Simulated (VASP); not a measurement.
Level of theory: PBE GGA, VASP's PBE PAW potentials (set 64) (plane waves; VASP 6.6.1).

VASP input:

### KPOINTS
```
Automatic
0
G
5 5 1
```

POSCAR:
```
Ru slab of TiN/Ru
1
    5.1929180000     0.0000000000     0.0000000000
   -2.5964590000     4.4971990000     0.0000000000
    0.0000000000     0.0000000000    21.4200000000
Ru
16
Direct
  0.3333330000   0.1666670000   0.3501400000
  0.3333330000   0.1666670000   0.5499530000
  0.1666670000   0.3333330000   0.4500470000
  0.1666670000   0.3333330000   0.6498600000
  0.3333330000   0.6666670000   0.3501400000
  0.3333330000   0.6666670000   0.5499530000
  0.1666670000   0.8333330000   0.4500470000
  0.1666670000   0.8333330000   0.6498600000
  0.8333330000   0.1666670000   0.3501400000
  0.8333330000   0.1666670000   0.5499530000
  0.6666670000   0.3333330000   0.4500470000
  0.6666670000   0.3333330000   0.6498600000
  0.8333330000   0.6666670000   0.3501400000
  0.8333330000   0.6666670000   0.5499530000
  0.6666670000   0.8333330000   0.4500470000
  0.6666670000   0.8333330000   0.6498600000
```

**INCAR**
```
# general
SYSTEM   =  Ru slab of TiN/Ru
PREC     =  Normal
ENCUT    =  450
LREAL    =  Auto
LASPH    =  T
SYMPREC  =  1E-4

# electronic loop
EDIFF    =  1E-5
NELM     =  100
NELMIN   =  4
ALGO     =  Normal
LMAXMIX  =  4

# smearing
ISMEAR   =  1
SIGMA    =  0.1

# functional
GGA      =  PE

# ions
IBRION   =  2
NSW      =  70
ISIF     =  2
EDIFFG   =  -0.03

# output
LWAVE    =  T
LCHARG   =  F

# other
LDIPOL   =  T
IDIPOL   =  3
DIPOL    =  0.5 0.5 0.5
```

POTCAR, in this order: Ru (PBE.64 set). Program: vasp_std.

The resulting files:

OSZICAR:
```
       N       E                     dE             d eps       ncg     rms          rms(c)
DAV:   1     0.809563079772E+03    0.80956E+03   -0.53002E+04   760   0.130E+03
DAV:   2    -0.753856485721E+02   -0.88495E+03   -0.82944E+03   836   0.298E+02
DAV:   3    -0.144941391302E+03   -0.69556E+02   -0.66428E+02  1164   0.724E+01
DAV:   4    -0.148830743701E+03   -0.38894E+01   -0.37366E+01   992   0.158E+01
DAV:   5    -0.149074912210E+03   -0.24417E+00   -0.23665E+00  1240   0.368E+00    0.532E+01
DAV:   6    -0.145876102889E+03    0.31988E+01   -0.53947E+01  1032   0.292E+01    0.273E+01
DAV:   7    -0.206158181263E+03   -0.60282E+02   -0.47790E+02  1216   0.100E+02    0.719E+01
DAV:   8    -0.147971913717E+03    0.58186E+02   -0.13828E+02  1132   0.396E+01    0.240E+01
DAV:   9    -0.138205581582E+03    0.97663E+01   -0.65177E+01  1112   0.265E+01    0.427E+00
DAV:  10    -0.138720397988E+03   -0.51482E+00   -0.52365E+00  1096   0.644E+00    0.421E+00
DAV:  11    -0.138723356141E+03   -0.29582E-02   -0.20008E-01  1084   0.161E+00    0.387E+00
DAV:  12    -0.138738795193E+03   -0.15439E-01   -0.17677E-01  1064   0.157E+00    0.221E+00
DAV:  13    -0.138676286868E+03    0.62508E-01   -0.12913E-01  1080   0.165E+00    0.910E-01
DAV:  14    -0.138676923515E+03   -0.63665E-03   -0.70106E-03  1048   0.294E-01    0.778E-01
DAV:  15    -0.138668166983E+03    0.87565E-02   -0.41159E-02  1072   0.883E-01    0.106E-01
DAV:  16    -0.138668465869E+03   -0.29889E-03   -0.27739E-03  1048   0.183E-01    0.192E-01
DAV:  17    -0.138668439787E+03    0.26081E-04   -0.54134E-04  1024   0.692E-02    0.150E-01
DAV:  18    -0.138668288856E+03    0.15093E-03   -0.26999E-04  1040   0.733E-02    0.862E-02
DAV:  19    -0.138668265174E+03    0.23681E-04   -0.61514E-04  1048   0.101E-01    0.242E-02
DAV:  20    -0.138668305100E+03   -0.39926E-04   -0.52256E-05   816   0.375E-02    0.126E-02
DAV:  21    -0.138668364678E+03   -0.59578E-04   -0.12287E-05   568   0.100E-02    0.882E-03
DAV:  22    -0.138668412702E+03   -0.48024E-04   -0.39077E-06   496   0.971E-03    0.456E-03
DAV:  23    -0.138668471221E+03   -0.58519E-04   -0.11278E-05   616   0.127E-02    0.108E-02
DAV:  24    -0.138668487365E+03   -0.16144E-04   -0.45400E-06   480   0.147E-02    0.249E-03
DAV:  25    -0.138668492162E+03   -0.47976E-05   -0.33563E-06   464   0.583E-03
   1 F= -.13866849E+03 E0= -.13865511E+03  d E =-.138668E+03
       N       E                     dE             d eps       ncg     rms          rms(c)
DAV:   1    -0.138700839738E+03   -0.32352E-01   -0.11581E+01   760   0.974E+00    0.717E-01
DAV:   2    -0.138750409090E+03   -0.49569E-01   -0.40190E-01  1040   0.277E+00    0.155E+00
DAV:   3    -0.138709977366E+03    0.40432E-01   -0.16631E-01  1032   0.196E+00    0.414E-01
DAV:   4    -0.138708761574E+03    0.12158E-02   -0.11147E-02   968   0.354E-01    0.180E-01
DAV:   5    -0.138708562743E+03    0.19883E-03   -0.13982E-03   984   0.144E-01    0.441E-02
DAV:   6    -0.138708491494E+03    0.71249E-04   -0.34289E-04   888   0.586E-02    0.103E-02
DAV:   7    -0.138708492478E+03   -0.98409E-06   -0.16192E-05   608   0.133E-02
   2 F= -.13870849E+03 E0= -.13869534E+03  d E =-.400003E-01
       N       E                     dE             d eps       ncg     rms          rms(c)
DAV:   1    -0.138708818413E+03   -0.32692E-03   -0.10621E-01   784   0.934E-01    0.642E-02
DAV:   2    -0.138709221049E+03   -0.40264E-03   -0.33795E-03  1032   0.251E-01    0.137E-01
DAV:   3    -0.138708907720E+03    0.31333E-03   -0.12667E-03  1036   0.175E-01    0.372E-02
DAV:   4    -0.138708895188E+03    0.12532E-04   -0.89756E-05   928   0.323E-02    0.161E-02
DAV:   5    -0.138708893455E+03    0.17332E-05   -0.95135E-06   476   0.125E-02
   3 F= -.13870889E+03 E0= -.13869591E+03  d E =-.404013E-01
       N       E                     dE             d eps       ncg     rms          rms(c)
DAV:   1    -0.138713518243E+03   -0.46231E-02   -0.13287E+00   760   0.327E+00    0.237E-01
DAV:   2    -0.138715440034E+03   -0.19218E-02   -0.19557E-02   884   0.606E-01    0.219E-01
DAV:   3    -0.138715382595E+03    0.57439E-04   -0.82604E-03  1076   0.473E-01    0.226E-01
DAV:   4    -0.138714613100E+03    0.76950E-03   -0.31241E-03  1072   0.263E-01    0.598E-02
DAV:   5    -0.138714597873E+03    0.15227E-04   -0.23192E-04   912   0.581E-02    0.256E-02
DAV:   6    -0.138714582746E+03    0.15127E-04   -0.78827E-05   904   0.278E-02    0.788E-03
DAV:   7    -0.138714583898E+03   -0.11517E-05   -0.34077E-06   436   0.712E-03
   4 F= -.13871458E+03 E0= -.13870121E+03  d E =-.569044E-02
       N       E                     dE             d eps       ncg     rms          rms(c)
DAV:   1    -0.138716301591E+03   -0.17188E-02   -0.78160E-01   760   0.250E+00    0.181E-01
DAV:   2    -0.138717405576E+03   -0.11040E-02   -0.11446E-02   876   0.464E-01    0.165E-01
DAV:   3    -0.138717392545E+03    0.13031E-04   -0.48292E-03  1088   0.360E-01    0.173E-01
DAV:   4    -0.138716933535E+03    0.45901E-03   -0.18933E-03  1080   0.203E-01    0.463E-02
DAV:   5    -0.138716921537E+03    0.11998E-04   -0.13583E-04   900   0.447E-02    0.197E-02
DAV:   6    -0.138716912712E+03    0.88244E-05   -0.46038E-05   792   0.213E-02
   5 F= -.13871691E+03 E0= -.13870333E+03  d E =-.801926E-02
       N       E                     dE             d eps       ncg     rms          rms(c)
DAV:   1    -0.138715412618E+03    0.15089E-02   -0.31272E+00   760   0.501E+00    0.358E-01
DAV:   2    -0.138719693964E+03   -0.42813E-02   -0.45021E-02   872   0.910E-01    0.313E-01
DAV:   3    -0.138719908545E+03   -0.21458E-03   -0.18845E-02  1080   0.703E-01    0.352E-01
DAV:   4    -0.138718032172E+03    0.18764E-02   -0.80760E-03  1072   0.419E-01    0.931E-02
DAV:   5    -0.138717998484E+03    0.33688E-04   -0.57915E-04   900   0.918E-02    0.387E-02
DAV:   6    -0.138717964778E+03    0.33706E-04   -0.17883E-04   960   0.408E-02    0.120E-02
DAV:   7    -0.138717966462E+03   -0.16834E-05   -0.72511E-06   432   0.992E-03
   6 F= -.13871797E+03 E0= -.13870425E+03  d E =-.907301E-02
       N       E                     dE             d eps       ncg     rms          rms(c)
DAV:   1    -0.138718032282E+03   -0.67504E-04   -0.29599E-01   760   0.154E+00    0.111E-01
DAV:   2    -0.138718470119E+03   -0.43784E-03   -0.43228E-03   880   0.282E-01    0.988E-02
DAV:   3    -0.138718468741E+03    0.13786E-05   -0.18031E-03  1084   0.219E-01    0.107E-01
DAV:   4    -0.138718310487E+03    0.15825E-03   -0.73626E-04  1068   0.126E-01    0.278E-02
DAV:   5    -0.138718315386E+03   -0.48990E-05   -0.47802E-05   740   0.268E-02
   7 F= -.13871832E+03 E0= -.13870458E+03  d E =-.942193E-02
```

File OUTCAR:
```
------------------------ aborting loop because EDIFF is reached ----------------------------------------
  FORCE on cell =-STRESS in cart. coord.  units (eV):
  Direction    XX          YY          ZZ          XY          YZ          ZX
  --------------------------------------------------------------------------------------
  Total       32.0125083     32.0125096      0.4638986      0.0000000      0.0000000      0.0000000
  in kB      102.5314855    102.5314897      1.4858008      0.0000000      0.0000000      0.0000000
  external PRESSURE =      68.8495920 kB  Pullay stress =       0.0000000 kB
  volume of cell :      500.23
      direct lattice vectors                 reciprocal lattice vectors
     5.192918000  0.000000000  0.000000000     0.192569958  0.111180315  0.000000000
    -2.596459000  4.497199000  0.000000000     0.000000000  0.222360629  0.000000000
     0.000000000  0.000000000 21.420000000     0.000000000  0.000000000  0.046685341
 POSITION                                       TOTAL-FORCE (eV/Angst)
 -----------------------------------------------------------------------------------
      1.29823      0.74953      7.47665        -0.000000      0.000000      0.006265
      1.29823      0.74953     11.80506         0.000000     -0.000000      0.029844
      0.00000      1.49906      9.61494         0.000000      0.000000     -0.029844
      0.00000      1.49906     13.94335        -0.000000     -0.000000     -0.006265
     -0.00000      2.99813      7.47665        -0.000000      0.000000      0.006265
     -0.00000      2.99813     11.80506         0.000000     -0.000000      0.029844
     -1.29823      3.74766      9.61494        -0.000000      0.000000     -0.029844
     -1.29823      3.74766     13.94335         0.000000     -0.000000     -0.006265
      3.89469      0.74953      7.47665        -0.000000     -0.000000      0.006265
      3.89469      0.74953     11.80506        -0.000000     -0.000000      0.029844
      2.59646      1.49906      9.61494        -0.000000      0.000000     -0.029844
      2.59646      1.49906     13.94335         0.000000     -0.000000     -0.006265
      2.59646      2.99813      7.47665         0.000000      0.000000      0.006265
      2.59646      2.99813     11.80506         0.000000     -0.000000      0.029844
      1.29823      3.74766      9.61494         0.000000      0.000000     -0.029844
      1.29823      3.74766     13.94335         0.000000      0.000000     -0.006265
 -----------------------------------------------------------------------------------
    total drift:                                0.000000      0.000000     -0.000000
  FREE ENERGIE OF THE ION-ELECTRON SYSTEM (eV)
  ---------------------------------------------------
  free  energy   TOTEN  =      -138.7183153858 eV

  energy  without entropy=     -138.6771172281  energy(sigma->0) =     -138.70458267

 reached required accuracy - stopping structural energy minimisation
```
(Selected blocks of OUTCAR.)

File CONTCAR:
```
Ru slab of TiN/Ru
   1.00000000000000
     5.1929179999999997    0.0000000000000000    0.0000000000000000
    -2.5964589999999999    4.4971990000000002    0.0000000000000000
     0.0000000000000000    0.0000000000000000   21.4200000000000017
  Ru
    16
Direct
     0.3333330000000032    0.1666669999999968    0.3490497497303140
     0.3333330000000032    0.1666669999999968    0.5511232102413485
     0.1666669999999968    0.3333330000000032    0.4488767897586514
     0.1666669999999968    0.3333330000000032    0.6509502502696861
     0.3333330000000032    0.6666669999999968    0.3490497497303140
     0.3333330000000032    0.6666669999999968    0.5511232102413485
     0.1666669999999968    0.8333330000000032    0.4488767897586514
     0.1666669999999968    0.8333330000000032    0.6509502502696861
     0.8333330000000032    0.1666669999999968    0.3490497497303140
     0.8333330000000032    0.1666669999999968    0.5511232102413485
     0.6666669999999968    0.3333330000000032    0.4488767897586514
     0.6666669999999968    0.3333330000000032    0.6509502502696861
     0.8333330000000032    0.6666669999999968    0.3490497497303140
     0.8333330000000032    0.6666669999999968    0.5511232102413485
     0.6666669999999968    0.8333330000000032    0.4488767897586514
     0.6666669999999968    0.8333330000000032    0.6509502502696861
```

File OUTCAR:
```
 val. band max:        2.6022171261   @ k =   0.4000   0.0000   0.0000

 cond. band min:       2.6265060724   @ k =   0.2000   0.0000   0.0000


 Fermi energy:         2.6170753610

 k-point     1 :       0.0000    0.0000    0.0000
  band No.  band energies     occupation
      1      -5.2796      2.00000
      2      -4.1518      2.00000
      3      -4.0377      2.00000
      4      -4.0377      2.00000
      5      -4.0377      2.00000
      6      -3.9381      2.00000
      7      -3.9381      2.00000
      8      -3.9381      2.00000
      9      -3.8469      2.00000
     10      -3.8469      2.00000
     11      -3.8469      2.00000
     12      -3.7999      2.00000
     13      -3.5367      2.00000
     14      -3.1345      2.00000
     15      -3.1345      2.00000
     16      -3.1345      2.00000
     17      -2.6667      2.00000
     18      -2.6667      2.00000
     19      -2.6667      2.00000
     20      -2.5151      2.00000
     21      -2.5151      2.00000
     22      -2.5151      2.00000
     23      -1.7926      2.00000
     24      -1.7926      2.00000
     25      -1.7926      2.00000
     26      -0.7104      2.00000
     27      -0.5622      2.00000
     28      -0.5621      2.00000
     29      -0.5621      2.00000
     30      -0.5433      2.00000
     31      -0.3063      2.00000
     32      -0.3063      2.00000
     33      -0.1528      2.00000
     34      -0.1528      2.00000
     35       0.0730      2.00000
     36       0.0730      2.00000
     37       0.0730      2.00000
     38       0.2868      2.00000
     39       0.2868      2.00000
     40       0.4106      2.00000
     41       0.4106      2.00000
     42       0.4834      2.00000
     43       1.0189      2.00000
     44       1.0189      2.00000
     45       1.0189      2.00000
     46       1.2015      2.00000
     47       1.2015      2.00000
     48       1.2016      2.00000
     49       1.6445      2.00000
     50       1.6445      2.00000
     51       1.6445      2.00000
...
```

The cell is a thin slab with vacuum, built from Ru (hcp). The slab is compressed in plane to match TiN and its cell is held fixed, so the stress, layer spacings and energy are those of strained Ru, not of a slab at ruthenium's own lattice constant.
